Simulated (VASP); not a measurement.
Calculation: PBE GGA, VASP's PBE PAW potentials (set 64) (plane waves; VASP).

Input for VASP

### POSCAR
```
TiTe2
1.0
  3.8242100000   0.0000000000   0.0000000000
 -1.9121050000   3.3118630000   0.0000000000
  0.0000000000   0.0000000000   6.7182500000
Ti Te
1 2
direct
 -0.0070160000  -0.0051090000   0.0012750000
  0.6645490000   0.3296940000   0.7433930000
  0.3424670000   0.6754150000   0.2553320000
```

### KPOINTS
```
Automatic mesh
0
Gamma
9 9 5
0 0 0
```

### INCAR
```
SYSTEM = TiTe2
PREC = Accurate
ENCUT = 300
EDIFF = 1E-6
NELM = 100
ALGO = Normal
LREAL = .FALSE.
LASPH = .TRUE.
ISMEAR = -1
SIGMA = 0.1
GGA = PE
LMAXMIX = 4
LWAVE = .FALSE.
LCHARG = .FALSE.
ISIF = 2
```

POTCAR, in this order: Ti_sv Te (PBE.64 set). Program: vasp_std.

What will the output report for the number of irreducible k-points (NKPTS), largest plane-wave count, number of space-group operations, FFT grid (NGX, NGY, NGZ)?

```json
{
 "number of irreducible k-points (NKPTS)": "203",
 "largest_plane_wave_count": "1039",
 "number_of_space_group_operations": "1",
 "FFT grid (NGX, NGY, NGZ)": "24 × 24 × 40"
}
```

The structure comes from a computed database's TiTe2 entry; how it stands against other phases isn't given here. The cell was not relaxed at this level, atoms are displaced from their ideal sites.
